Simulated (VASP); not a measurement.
Calculation: PBE GGA, VASP's PBE PAW potentials (set 64) (plane waves; VASP).

VASP input:

File POSCAR:
```
MnAs
1
    1.8231376022    -3.1577664841    -0.0000000000
    1.8231376022     3.1577664841    -0.0000000000
    0.0000000000     0.0000000000    10.9931353699
Mn As
4 4
Direct
  0.0000000000   0.0000000000   0.2500000000
  0.0000000000   0.0000000000   0.7500000000
  0.0000000000   0.0000000000   0.5000000000
  0.0000000000   0.0000000000   1.0000000000
  0.3333330000   0.6666670000   0.1250000000
  0.3333330000   0.6666670000   0.6250000000
  0.6666670000   0.3333330000   0.3750000000
  0.6666670000   0.3333330000   0.8750000000
```

File KPOINTS:
```
Regular mesh
0
gamma
  10 10 3
0 0 0
```

INCAR:
```
! general
SYSTEM   =  MnAs
PREC     =  Accurate
ENCUT    =  400
LREAL    =  .FALSE.   ! projection in real space or not
LASPH    =  .TRUE.   ! aspherical one-centre terms

! electronic loop
EDIFF    =  1E-6   ! SCF stop (eV)
NELM     =  100
ALGO     =  Normal   ! blocked Davidson
LMAXMIX  =  4

! smearing
ISMEAR   =  0   ! Gaussian
SIGMA    =  0.05   ! width (eV)

! functional
GGA      =  PE

! spin
ISPIN    =  2   ! spin-polarised
MAGMOM   =  2.9 -2.9 2.9 -2.9 0.0 0.0 0.0 0.0

! ions
ISIF     =  2

! output
LWAVE    =  .FALSE.
LCHARG   =  .FALSE.
LORBIT   =  11   ! lm-projected
```

POTCAR, in this order: Mn_pv As (PBE.64 set). Program: vasp_std.

Output

**OUTCAR**
```
 ion  position               nearest neighbor table
   1  0.000  0.000  0.250-   5 2.51   7 2.51   7 2.51   5 2.51   7 2.51   5 2.51   3 2.75   4 2.75
  LATTYP: Found a hexagonal cell.
 ALAT       =     3.6462747955
 C/A-ratio  =     3.0148949233
 Subroutine PRICEL returns following result:
  LATTYP: Found a hexagonal cell.
 ALAT       =     3.6462747955
 C/A-ratio  =     1.5074474616
 Subroutine GETGRP returns: Found 24 space group operations
The static configuration has the point symmetry D_3d.
 The point group associated with its full space group is D_6h.
The dynamic configuration has the point symmetry D_3d.
 Subroutine GETGRP returns: Found 12 space group operations
The overall configuration has the point symmetry C_3v.
 The point group associated with its full space group is D_3h.
 Subroutine INISYM returns: Found 12 space group operations
 Subroutine IBZKPT returns following result:
 Found     28 irreducible k-points:

 Following reciprocal coordinates:
            Coordinates               Weight
  0.000000  0.000000  0.000000      1.000000
  0.100000  0.000000  0.000000      6.000000
  0.200000  0.000000  0.000000      6.000000
  0.300000 -0.000000  0.000000      6.000000
  0.400000 -0.000000  0.000000      6.000000
  0.500000 -0.000000  0.000000      3.000000
  0.100000  0.100000  0.000000      6.000000
  0.200000  0.100000  0.000000     12.000000
  0.300000  0.100000  0.000000     12.000000
  0.400000  0.100000  0.000000     12.000000
  0.200000  0.200000  0.000000      6.000000
  0.300000  0.200000  0.000000     12.000000
  0.400000  0.200000  0.000000      6.000000
  0.300000  0.300000  0.000000      6.000000
  0.000000  0.000000  0.333333      2.000000
  0.100000  0.000000  0.333333     12.000000
  0.200000  0.000000  0.333333     12.000000
  0.300000 -0.000000  0.333333     12.000000
  0.400000 -0.000000  0.333333     12.000000
  0.500000 -0.000000  0.333333      6.000000
  0.100000  0.100000  0.333333     12.000000
  0.200000  0.100000  0.333333     24.000000
  0.300000  0.100000  0.333333     24.000000
  0.400000  0.100000  0.333333     24.000000
  0.200000  0.200000  0.333333     12.000000
  0.300000  0.200000  0.333333     24.000000
  0.400000  0.200000  0.333333     12.000000
  0.300000  0.300000  0.333333     12.000000
   k-points           NKPTS =     28   k-points in BZ     NKDIM =     28   number of bands    NBANDS=     43
   number of dos      NEDOS =    301   number of ions     NIONS =      8
   total plane-waves  NPLWV =  41472
   dimension x,y,z NGX =    24 NGY =   24 NGZ =   72
   dimension x,y,z NGXF=    48 NGYF=   48 NGZF=  144
   ions per type =               4   4
   PREC   = accura    normal or accurate (medium, high low for compatibility)
   ISTART =      0    job   : 0-new  1-cont  2-samecut
   ICHARG =      2    charge: 1-file 2-atom 10-const
   ISPIN  =      2    spin polarized calculation?
   LNONCOLLINEAR =      F non collinear calculations
   LSORBIT =      F    spin-orbit coupling
   INIWAV =      1    electr: 0-lowe 1-rand  2-diag
   ENCUT  =  400.0 eV  29.40 Ry    5.42 a.u.   5.95  5.95 17.93*2*pi/ulx,y,z
   NELM   =    100;   NELMIN=  2; NELMDL= -5     # of ELM steps
   EDIFF  = 0.1E-05   stopping-criterion for ELM
   LREAL  =      F    real-space projection
   NLSPLINE    = F    spline interpolate recip. space projectors
   LMAXMIX     =    4 max onsite mixed and CHGCAR
   VOSKOWN=      0    Vosko Wilk Nusair interpolation
   EDIFFG = 0.1E-04   stopping-criterion for IOM
   NSW    =      0    number of steps for IOM
   NBLOCK =      1;   KBLOCK =      1    inner block; outer block
   IBRION =     -1    ionic relax: 0-MD 1-quasi-New 2-CG
   NFREE  =      0    steps in history (QN), initial steepest desc. (CG)
...
```

**OSZICAR**
```
       N       E                     dE             d eps       ncg     rms          rms(c)
DAV:   1     0.715924406072E+03    0.71592E+03   -0.34518E+04  5616   0.154E+03
DAV:   2     0.935169274350E+01   -0.70657E+03   -0.69116E+03  4969   0.466E+02
DAV:   3    -0.587969493080E+02   -0.68149E+02   -0.66273E+02  6430   0.141E+02
DAV:   4    -0.618453336517E+02   -0.30484E+01   -0.29971E+01  5792   0.273E+01
DAV:   5    -0.619089087448E+02   -0.63575E-01   -0.63320E-01  5918   0.452E+00    0.252E+01
DAV:   6    -0.636949073847E+02   -0.17860E+01   -0.15351E+02  6409   0.782E+01    0.290E+01
DAV:   7    -0.562308898051E+02    0.74640E+01   -0.60703E+01  6329   0.536E+01    0.702E+00
DAV:   8    -0.565852653848E+02   -0.35438E+00   -0.32998E+00  5727   0.751E+00    0.433E+00
DAV:   9    -0.565133685145E+02    0.71897E-01   -0.86340E-01  6234   0.616E+00    0.156E+00
DAV:  10    -0.565166036542E+02   -0.32351E-02   -0.73844E-02  5531   0.133E+00    0.844E-01
DAV:  11    -0.565237084412E+02   -0.71048E-02   -0.25315E-02  5545   0.110E+00    0.309E-01
DAV:  12    -0.565258629826E+02   -0.21545E-02   -0.34709E-03  5831   0.273E-01    0.151E-01
DAV:  13    -0.565260090451E+02   -0.14606E-03   -0.15693E-03  6302   0.190E-01    0.727E-02
DAV:  14    -0.565260385709E+02   -0.29526E-04   -0.20304E-04  6135   0.709E-02    0.346E-02
DAV:  15    -0.565260462414E+02   -0.76706E-05   -0.32771E-05  6743   0.327E-02    0.165E-02
DAV:  16    -0.565260470851E+02   -0.84368E-06   -0.11516E-05  5075   0.139E-02    0.558E-03
DAV:  17    -0.565260471326E+02   -0.47439E-07   -0.22398E-06  3862   0.649E-03
   1 F= -.56526047E+02 E0= -.56520530E+02  d E =-.110348E-01  mag=    -0.0000
```

OUTCAR:
```
------------------------ aborting loop because EDIFF is reached ----------------------------------------
  FORCE on cell =-STRESS in cart. coord.  units (eV):
  Direction    XX          YY          ZZ          XY          YZ          ZX
  --------------------------------------------------------------------------------------
  Total       -0.5778573     -0.5778571     -0.2488019      0.0000000      0.0000000      0.0000000
  in kB       -7.3144240     -7.3144218     -3.1492941      0.0000000      0.0000000      0.0000000
  external PRESSURE =      -5.9260466 kB  Pullay stress =       0.0000000 kB
  volume of cell :      126.58
      direct lattice vectors                 reciprocal lattice vectors
     1.823137602 -3.157766484  0.000000000     0.274252475 -0.158339764  0.000000000
     1.823137602  3.157766484  0.000000000     0.274252475  0.158339764  0.000000000
     0.000000000  0.000000000 10.993135370     0.000000000  0.000000000  0.090965859
 POSITION                                       TOTAL-FORCE (eV/Angst)
 -----------------------------------------------------------------------------------
      0.00000      0.00000      2.74828         0.000000     -0.000000     -0.110814
      0.00000      0.00000      8.24485         0.000000     -0.000000     -0.110814
      0.00000      0.00000      5.49657         0.000000     -0.000000      0.110814
      0.00000      0.00000      0.00000         0.000000     -0.000000      0.110814
      1.82314      1.05259      1.37414         0.000000      0.000000      0.000000
      1.82314      1.05259      6.87071         0.000000      0.000000      0.000000
      1.82314     -1.05259      4.12243        -0.000000     -0.000000      0.000000
      1.82314     -1.05259      9.61899        -0.000000     -0.000000      0.000000
 -----------------------------------------------------------------------------------
    total drift:                                0.000000     -0.000002      0.000000
  FREE ENERGIE OF THE ION-ELECTRON SYSTEM (eV)
  ---------------------------------------------------
  free  energy   TOTEN  =       -56.5260471326 eV

  energy  without entropy=      -56.5150123667  energy(sigma->0) =      -56.52052975

 total charge

# of ion       s       p       d       tot
------------------------------------------
    1        0.291   6.272   5.121  11.684
    2        0.291   6.272   5.121  11.684
    3        0.291   6.272   5.121  11.684
    4        0.291   6.272   5.121  11.684
    5        1.209   1.553   0.063   2.824
    6        1.209   1.553   0.063   2.824
    7        1.216   1.531   0.065   2.812
    8        1.216   1.531   0.065   2.812
--------------------------------------------------
tot          6.013  31.257  20.739  58.008

 magnetization (x)

# of ion       s       p       d       tot
------------------------------------------
    1        0.033   0.029   2.778   2.841
    2       -0.033  -0.029  -2.778  -2.841
    3        0.033   0.029   2.778   2.841
    4       -0.033  -0.029  -2.778  -2.841
    5        0.000   0.000   0.000   0.000
    6        0.000   0.000   0.000   0.000
    7        0.001  -0.112   0.007  -0.105
    8       -0.001   0.112  -0.007   0.105
--------------------------------------------------
tot         -0.000  -0.000   0.000  -0.000
```
(Selected blocks of OUTCAR.)

The compound is MnAs in the NiAs type structure. The run sets an antiferromagnetic order, with Mn layers up, up, down, down along c, whereas real MnAs is a ferromagnet at low temperature. The cell was not relaxed in this order, so forces of 0.11 eV/Å on Mn and some stress remain.
